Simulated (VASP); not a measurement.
These are LDA (Ceperley-Alder, Perdew-Zunger), VASP's LDA PAW potentials (set 64) (plane waves; VASP) values and carry that method's errors.

VASP input:

### KPOINTS
```
k-points along high-symmetry lines
10
Line-mode
Reciprocal
  0.000000   0.000000   0.000000 ! GAMMA
  0.500000  -0.000000   0.000000 ! M

  0.500000  -0.000000   0.000000 ! M
  0.333333   0.333333   0.000000 ! K

  0.333333   0.333333   0.000000 ! K
  0.000000   0.000000   0.000000 ! GAMMA

  0.000000   0.000000   0.000000 ! GAMMA
  0.000000   0.000000   0.500000 ! A

  0.000000   0.000000   0.500000 ! A
  0.500000  -0.000000   0.500000 ! L

  0.500000  -0.000000   0.500000 ! L
  0.333333   0.333333   0.500000 ! H

  0.333333   0.333333   0.500000 ! H
  0.000000   0.000000   0.500000 ! A

  0.500000  -0.000000   0.500000 ! L
  0.500000  -0.000000   0.000000 ! M

  0.333333   0.333333   0.500000 ! H
  0.333333   0.333333   0.000000 ! K
```

INCAR:
```
! general
SYSTEM  = SnS2
PREC    = Accurate
ENCUT   = 520   ! plane-wave cut-off (eV)
LREAL   = .FALSE.   ! projection in real space or not
LASPH   = .TRUE.
ICHARG  = 11   ! fixed density

! electronic loop
EDIFF   = 1E-7   ! SCF stop (eV)
NELM    = 100   ! most electronic steps
ALGO    = Normal   ! blocked Davidson
LMAXMIX = 4   ! l cut-off of mixed one-centre charges

! smearing
ISMEAR  = 0   ! Gaussian
SIGMA   = 0.05

! output
LWAVE   = .FALSE.
LCHARG  = .FALSE.
LORBIT  = 11
```

POSCAR:
```
SnS2
1
    1.8157352825    -3.1449460342     0.0000000000
    1.8157352825     3.1449460342     0.0000000000
    0.0000000000     0.0000000000     5.6942265932
Sn S
1 2
Direct
  0.0000000000   0.0000000000   0.0000000000
  0.3333330000   0.6666670000   0.2576182237
  0.6666670000   0.3333330000   0.7423817763
```

POTCAR, in this order: Sn_d S (LDA.64 set). Program: vasp_std. Read from the step before: CHGCAR.

Output

**OUTCAR**
```
 ion  position               nearest neighbor table
   1  0.000  0.000  0.000-   2 2.56   3 2.56   3 2.56   2 2.56   3 2.56   2 2.56
   2  0.333  0.667  0.258-   1 2.56   1 2.56   1 2.56
   3  0.667  0.333  0.742-   1 2.56   1 2.56   1 2.56
  LATTYP: Found a hexagonal cell.
 ALAT       =     3.6314708004
 C/A-ratio  =     1.5680221338
 Subroutine PRICEL returns:
 Original cell was already a primitive cell.
 Subroutine GETGRP returns: Found 12 space group operations
The static configuration has the point symmetry D_3d.
The dynamic configuration has the point symmetry D_3d.
 Subroutine INISYM returns: Found 12 space group operations
   k-points           NKPTS =     90   k-points in BZ     NKDIM =     90   number of bands    NBANDS=     17
   number of dos      NEDOS =    301   number of ions     NIONS =      3
   total plane-waves  NPLWV =  32928
   dimension x,y,z NGX =    28 NGY =   28 NGZ =   42
   dimension x,y,z NGXF=    56 NGYF=   56 NGZF=   84
   ions per type =               1   2
   PREC   = accura    normal or accurate (medium, high low for compatibility)
   ISTART =      0    job   : 0-new  1-cont  2-samecut
   ICHARG =     11    charge: 1-file 2-atom 10-const
   ISPIN  =      1    spin polarized calculation?
   LNONCOLLINEAR =      F non collinear calculations
   LSORBIT =      F    spin-orbit coupling
...
```

**OSZICAR**
```
       N       E                     dE             d eps       ncg     rms          rms(c)
DAV:   1     0.197795239412E+03    0.19780E+03   -0.12857E+04  3096   0.186E+03
DAV:   2     0.790692356243E+01   -0.18989E+03   -0.18619E+03  3350   0.421E+02
DAV:   3    -0.133455769342E+02   -0.21253E+02   -0.20389E+02  3928   0.125E+02
DAV:   4    -0.140435193138E+02   -0.69794E+00   -0.69657E+00  3709   0.233E+01
DAV:   5    -0.140634960401E+02   -0.19977E-01   -0.19970E-01  4760   0.400E+00
DAV:   6    -0.140637360065E+02   -0.23997E-03   -0.23996E-03  3988   0.357E-01
DAV:   7    -0.140637422468E+02   -0.62404E-05   -0.62404E-05  4823   0.589E-02
DAV:   8    -0.140637423032E+02   -0.56380E-07   -0.56343E-07  4070   0.518E-03
   1 F= -.14063742E+02 E0= -.14063742E+02  d E =-.223217E-15
```

File OUTCAR:
```
 val. band max:        5.2403002395   @ k =   0.0370   0.0370   0.0000

 cond. band min:       6.3545400735   @ k =   0.5000   0.0000   0.3333



 k-point     1 :       0.0000    0.0000    0.0000
  band No.  band energies     occupation
      1     -15.8424      2.00000
      2     -15.8424      2.00000
      3     -15.7918      2.00000
      4     -15.7627      2.00000
      5     -15.7627      2.00000
      6      -8.9117      2.00000
      7      -6.6504      2.00000
      8      -0.8683      2.00000
      9       4.3932      2.00000
     10       4.3932      2.00000
     11       4.6449      2.00000
     12       4.6449      2.00000
     13       5.2303      2.00000
     14       6.8517      0.00000
     15       8.5059      0.00000
     16      10.4020      0.00000
     17      10.4020      0.00000

 k-point     2 :       0.0556    0.0000    0.0000
  band No.  band energies     occupation
      1     -15.8445      2.00000
      2     -15.8404      2.00000
      3     -15.7902      2.00000
      4     -15.7642      2.00000
      5     -15.7626      2.00000
      6      -8.8757      2.00000
      7      -6.6248      2.00000
      8      -0.8525      2.00000
      9       3.9742      2.00000
     10       4.2082      2.00000
     11       4.5376      2.00000
     12       4.7633      2.00000
     13       5.2379      2.00000
     14       7.1152      0.00000
     15       8.7144      0.00000
     16      10.2783      0.00000
     17      10.4680      0.00000

 k-point     3 :       0.1111    0.0000    0.0000
  band No.  band energies     occupation
      1     -15.8508      2.00000
      2     -15.8346      2.00000
      3     -15.7857      2.00000
      4     -15.7680      2.00000
      5     -15.7620      2.00000
      6      -8.7684      2.00000
      7      -6.5510      2.00000
      8      -0.8118      2.00000
      9       3.2053      2.00000
     10       3.8987      2.00000
     11       4.1249      2.00000
     12       4.8858      2.00000
...
```

The density is held fixed in this step, so its total energy and stress have no physical meaning. Unless said otherwise, spin-orbit coupling is left out, though it shifts the bands of the heavy elements here.

The compound is SnS2 in the 1T layered structure. It was relaxed first.
